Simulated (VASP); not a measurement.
Calculation: LDA (Ceperley-Alder, Perdew-Zunger), VASP's LDA PAW potentials (set 64) (plane waves; VASP). For the first row: Run with 520 eV cut-off, 8×8×8 Γ-centred mesh, Gaussian smearing of 0.050 eV, potentials Li_sv S.

```csv
system,energy (eV/atom)
Li₂S (antifluorite),-4.3382
Li atom,-0.2356
S atom,-0.7117
```

Atoms are spin-polarised in a large box without symmetry, with the spin fixed by Hund's rule, and may not be in the lowest state of each functional; no zero-point energy is added.

### Question
What is the cohesive energy per atom of Li2S?

### Answer
The references average (2×(-0.2356) + 1×(-0.7117))/3 = -0.3943 eV, so the cohesive energy is -0.3943 − (-4.3382) = 3.944 eV/atom.
